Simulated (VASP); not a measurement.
# TiAs (P4/mmm) in VASP: a series of runs

TiAs is run at these levels: PBE, PBE+D3(BJ); tasks: single point.

All numbers are computed with VASP 6.6.1; they aren't measurements. Logs are shortened: lines on timing, memory, paths and dates and some standing lists are left out, and cuts for length are marked.

### Step 1. The cell of the first run

Symmetry: P4/mmm, No. 123, tetragonal system. Conventional cell: a = 3.586 Å, b = 3.586 Å, c = 2.809 Å, α = 90.00°, β = 90.00°, γ = 90.00°. Within 3.3 Å of Ti (site symmetry 4/mmm) lie 4 As at 2.54 Å and 2 Ti at 2.81 Å. As (site symmetry 4/mmm) has 4 Ti at 2.54 Å and 2 As at 2.81 Å within 3.3 Å.

### Step 2. Single point, PBE

INCAR

```
  PREC = Accurate
  ENCUT = 500
  EDIFF = 1E-6
  ISMEAR = 0
  SIGMA = 0.017
  LREAL = False
  LASPH = True
  NELM = 120
  ALGO = Normal
  ISIF = 2
  LWAVE = False
  LCHARG = False
  GGA = PE
  NBANDS = 16
  GGA_COMPAT = False
```

KPOINTS

```
regular mesh
0
Gamma
  8 8 9
```

POSCAR

```
TiAs
1.0
    3.5863300000      0.0000000000      0.0000000000
    0.0000000000      3.5863300000      0.0000000000
    0.0000000000      0.0000000000      2.8093200000
Ti As
1 1
Direct
    0.0000000000      0.0000000000      0.0000000000
    0.5000000000      0.5000000000      0.0000000000
```

Potentials or basis: VASP PAW PBE potentials, release 64 (Ti_sv, As).

The run is started by

```
> cat potpaw_PBE.64/Ti_sv/POTCAR potpaw_PBE.64/As/POTCAR > POTCAR
> mpirun -np 1 vasp_std > vasp.out
```

OUTCAR:

```text
PREC = Accurate
   ENCUT = 500
   EDIFF = 1E-6
   ISMEAR = 0
   LREAL = False
   LASPH = True
   NELM = 120
   ISIF = 2
   GGA = PE

 ion  position               nearest neighbor table
   1  0.000  0.000  0.000-   2 2.54   2 2.54   2 2.54   2 2.54
   2  0.500  0.500  0.000-   1 2.54   1 2.54   1 2.54   1 2.54

  LATTYP: Found a simple tetragonal cell.
 ALAT       =     3.5863300000
 C/A-ratio  =     0.7833411872

  Lattice vectors:

 A1 = (   3.5863300000,   0.0000000000,   0.0000000000)
 A2 = (   0.0000000000,   3.5863300000,   0.0000000000)
 A3 = (   0.0000000000,   0.0000000000,   2.8093200000)

Analysis of symmetry for initial positions (statically):
=====================================================================
 Subroutine PRICEL returns:
 Original cell was already a primitive cell.

 Routine SETGRP: Setting up the symmetry group for a
 simple tetragonal supercell.

 Subroutine GETGRP returns: Found 16 space group operations
 (whereof 16 operations were pure point group operations)
 out of a pool of 16 trial point group operations.

The static configuration has the point symmetry D_4h.

Analysis of symmetry for dynamics (positions and initial velocities):
=====================================================================
 Subroutine PRICEL returns:
 Original cell was already a primitive cell.

 Routine SETGRP: Setting up the symmetry group for a
 simple tetragonal supercell.

 Subroutine GETGRP returns: Found 16 space group operations
 (whereof 16 operations were pure point group operations)
 out of a pool of 16 trial point group operations.

The dynamic configuration has the point symmetry D_4h.

 Subroutine INISYM returns: Found 16 space group operations
 (whereof 16 operations are pure point group operations),
 and found     1 'primitive' translations

----------------------------------------------------------------------------------------

                                     Primitive cell

  volume of cell :      36.1328

  direct lattice vectors                    reciprocal lattice vectors
     3.586330000  0.000000000  0.000000000     0.278836582  0.000000000  0.000000000
     0.000000000  3.586330000  0.000000000     0.000000000  0.278836582  0.000000000
     0.000000000  0.000000000  2.809320000     0.000000000  0.000000000  0.355958025

  length of vectors
     3.586330000  3.586330000  2.809320000     0.278836582  0.278836582  0.355958025

  position of ions in fractional coordinates (direct lattice)
     0.000000000  0.000000000  0.000000000
     0.500000000  0.500000000  0.000000000

  ion indices of the primitive-cell ions
   primitive index   ion index
                 1           1
                 2           2

----------------------------------------------------------------------------------------

 KPOINTS: regular mesh

Automatic generation of k-mesh.
 Grid dimensions read from file:
 generate k-points for:    8    8    9

 Generating k-lattice:

  Cartesian coordinates                     Fractional coordinates (reciprocal lattice)
     0.034854573  0.000000000  0.000000000     0.125000000  0.000000000  0.000000000
     0.000000000  0.034854573  0.000000000     0.000000000  0.125000000  0.000000000
     0.000000000  0.000000000  0.039550892     0.000000000  0.000000000  0.111111111

  Length of vectors
     0.034854573  0.034854573  0.039550892

  Shift w.r.t. Gamma in fractional coordinates (k-lattice)
     0.000000000  0.000000000  0.000000000

 Subroutine IBZKPT returns following result:
 ===========================================

 Found     75 irreducible k-points:

 Following reciprocal coordinates:
            Coordinates               Weight
  0.000000  0.000000  0.000000      1.000000
  0.125000  0.000000  0.000000      4.000000
  0.250000  0.000000  0.000000      4.000000
  0.375000  0.000000  0.000000      4.000000
  0.500000  0.000000  0.000000      2.000000
  0.125000  0.125000  0.000000      4.000000
[... 16 lines left out ...]
  0.375000  0.125000  0.111111     16.000000
  0.500000  0.125000  0.111111      8.000000
 [... further k-points ...]
   k-points           NKPTS =     75   k-points in BZ     NKDIM =     75   number of bands    NBANDS=     16
   number of dos      NEDOS =    301   number of ions     NIONS =      2
   total plane-waves  NPLWV =  15680
   dimension x,y,z NGX =    28 NGY =   28 NGZ =   20
   dimension x,y,z NGXF=    56 NGYF=   56 NGZF=   40
   ions per type =               1   1
   NGX,Y,Z   is equivalent  to a cutoff of  12.98, 12.98, 11.84 a.u.
   NGXF,Y,Z  is equivalent  to a cutoff of  25.96, 25.96, 23.67 a.u.
 SYSTEM =  unknown system
   PREC   = accura    normal or accurate (medium, high low for compatibility)
   ISTART =      0    job   : 0-new  1-cont  2-samecut
   ICHARG =      2    charge: 1-file 2-atom 10-const
   ISPIN  =      1    spin polarized calculation?
   LNONCOLLINEAR =      F non collinear calculations
   LSORBIT =      F    spin-orbit coupling
   LASPH  =      T    aspherical Exc in radial PAW
   ENCUT  =  500.0 eV  36.75 Ry    6.06 a.u.   6.54  6.54  5.12*2*pi/ulx,y,z
   NELM   =    120;   NELMIN=  2; NELMDL= -5     # of ELM steps
   EDIFF  = 0.1E-05   stopping-criterion for ELM
   LREAL  =      F    real-space projection
   EDIFFG = 0.1E-04   stopping-criterion for IOM
   NSW    =      0    number of steps for IOM
   IBRION =     -1    ionic relax: 0-MD 1-quasi-New 2-CG
   NFREE  =      0    steps in history (QN), initial steepest desc. (CG)
   ISIF   =      2    stress and relaxation
   ISYM   =      2    0-nonsym 1-usesym 2-fastsym
   POTIM  = 0.5000    time-step for ionic-motion
   TEBEG  =    0.0;   TEEND  =   0.0 temperature during run
   PSTRESS=    0.0 pullay stress
   NELECT =      17.0000    total number of electrons
   NUPDOWN=      -1.0000    fix difference up-down
   EMIN   =  10.00;   EMAX   =-10.00  energy-range for DOS
   EFERMI =   0.00;   METHOD = LEGACY
   ISMEAR =     0;   SIGMA  =   0.02  broadening in eV -4-tet -1-fermi 0-gaus
   EFERMI_NEDOS =   21; number of points for ismear=-14 and -15
   IALGO  =     38    algorithm
   IMIX   =      4    mixing-type and parameters
     AMIX     =   0.40;   BMIX     =  1.00
     AMIX_MAG =   1.60;   BMIX_MAG =  1.00
  volume/ion in A,a.u.               =      18.07       121.92
  Fermi-wavevector in a.u.,A,eV,Ry     =   1.273280  2.406150 22.058334  1.621242
  Thomas-Fermi vector in A             =   2.406112
   LORBIT       =      0    0 simple, 1 ext, 2 COOP (PROOUT), +10 PAW based schemes
   GGA     = PE    functional components
   LHFCALC =     F    Hartree Fock is set to
   AEXX    =    0.0000 exact exchange contribution
   IVDW    =     0    specifies the selected vdW correction
   LEPSILON=     F    determine dielectric tensor
   LRPA    =     F    only Hartree local field effects (RPA)
 non-spin polarized calculation
 Gauss-broadening in eV      SIGMA  =   0.02
  energy-cutoff  :      500.00
  volume of cell :       36.13
 maximum number of plane-waves:       938
 NGX is ok and might be reduce to    28
   NGX = 13   NGY = 13   NGZ = 11

 number of electron      17.0000000 magnetization

 Free energy of the ion-electron system (eV)
  ---------------------------------------------------
  ext. energy  EPLUGINS =         0.00000000
  ---------------------------------------------------
  free energy    TOTEN  =       -12.94095108 eV

  energy without entropy =      -12.94033408  energy(sigma->0) =      -12.94064258

 E-fermi :   7.6450     XC(G=0): -10.9979

 val. band max:        7.6442511861   @ k =   0.2500   0.0000   0.4444
 cond. band min:       7.6501880939   @ k =   0.5000   0.5000   0.2222
 fundamental gap:      0.0059369077
 Fermi energy:         7.6449734916

 k-point     1 :       0.0000    0.0000    0.0000
  band No.  band energies     occupation
      1     -49.5398      2.00000
      2     -25.8823      2.00000
      3     -25.8823      2.00000
      4     -25.4365      2.00000
      5      -5.7191      2.00000
      6       5.8973      2.00000
[... 8 lines left out ...]
     15      16.2219      0.00000
     16      18.1878      0.00000

 k-point     2 :       0.1250    0.0000    0.0000
  band No.  band energies     occupation
      1     -49.5393      2.00000
      2     -25.8916      2.00000
      3     -25.8806      2.00000
      4     -25.4361      2.00000
      5      -5.5815      2.00000
      6       4.5974      2.00000
[... 8 lines left out ...]
     15      16.0993      0.00000
     16      18.1005      0.00000

 k-point     3 :       0.2500    0.0000    0.0000
  band No.  band energies     occupation
      1     -49.5381      2.00000
      2     -25.9139      2.00000
      3     -25.8764      2.00000
      4     -25.4350      2.00000
      5      -5.2106      2.00000
      6       2.9419      2.00000
[... 8 lines left out ...]
     15      16.4059      0.00000
     16      17.8373      0.00000

 k-point     4 :       0.3750    0.0000    0.0000
  band No.  band energies     occupation
      1     -49.5370      2.00000
      2     -25.9362      2.00000
      3     -25.8722      2.00000
      4     -25.4339      2.00000
      5      -4.7599      2.00000
      6       1.6354      2.00000
[... 8 lines left out ...]
     15      16.0017      0.00000
     16      17.5260      0.00000
[... 324 lines left out ...]
 k-point    22 :       0.2500    0.1250    0.1111
  band No.  band energies     occupation
      1     -49.5307      2.00000
      2     -25.9057      2.00000
      3     -25.8795      2.00000
      4     -25.4913      2.00000
      5      -4.9111      2.00000
      6       3.1569      2.00000
[... 8 lines left out ...]
     15      16.2641      0.00000
     16      16.9201      0.00000

 k-point    23 :       0.3750    0.1250    0.1111
  band No.  band energies     occupation
      1     -49.5295      2.00000
      2     -25.9276      2.00000
      3     -25.8753      2.00000
      4     -25.4901      2.00000
      5      -4.5087      2.00000
      6       1.9830      2.00000
[... 8 lines left out ...]
     15      15.2118      0.00000
     16      17.9655      0.00000

 k-point    24 :       0.5000    0.1250    0.1111
  band No.  band energies     occupation
      1     -49.5290      2.00000
      2     -25.9366      2.00000
      3     -25.8736      2.00000
      4     -25.4896      2.00000
      5      -4.3137      2.00000
      6       1.5204      2.00000
[... 8 lines left out ...]
     15      14.5260      0.00000
     16      18.1259      0.00000

 [... further k-points ...]

------------------------ aborting loop because EDIFF is reached ----------------------------------------

  FORCE on cell =-STRESS in cart. coord.  units (eV):
  Direction    XX          YY          ZZ          XY          YZ          ZX
  --------------------------------------------------------------------------------------
  -------------------------------------------------------------------------------------
  Total        0.9766445      0.9766445      1.4834505      0.0000000      0.0000000      0.0000000
  in kB       43.3057322     43.3057322     65.7781906      0.0000000      0.0000000      0.0000000
  external PRESSURE =      50.7965516 kB  Pullay stress =       0.0000000 kB

 VOLUME and BASIS-vectors are now :
 -----------------------------------------------------------------------------
  energy-cutoff  :      500.00
  volume of cell :       36.13
      direct lattice vectors                 reciprocal lattice vectors
     3.586330000  0.000000000  0.000000000     0.278836582  0.000000000  0.000000000
     0.000000000  3.586330000  0.000000000     0.000000000  0.278836582  0.000000000
     0.000000000  0.000000000  2.809320000     0.000000000  0.000000000  0.355958025

 POSITION                                       TOTAL-FORCE (eV/Angst)
 -----------------------------------------------------------------------------------
      0.00000      0.00000      0.00000         0.000000      0.000000      0.000000
      1.79316      1.79316      0.00000         0.000000      0.000000      0.000000
 -----------------------------------------------------------------------------------
    total drift:                               -0.000000     -0.000000     -0.000000

  FREE ENERGIE OF THE ION-ELECTRON SYSTEM (eV)
  ---------------------------------------------------
  free  energy   TOTEN  =       -12.9409510785 eV

  energy  without entropy=      -12.9403340780  energy(sigma->0) =      -12.94064258
```

Wall time 27 s (1 thread of Intel Xeon 8481C, shared host); peak memory 0.17 GiB.

Results:

```
Free energy            : -12.9410 eV
Pressure               : 5.1 GPa
Band gap on the k mesh : zero (an odd number of electrons rules out a gap without spin polarisation)
```

Caveat: the cell stands under pressure; an odd number of electrons without spin polarisation forces a metal; a magnetic or distorted state may lie lower.

[end of part 1 of 2]

The gap in the log of VASP goes by the Fermi energy; the results here count the filled bands.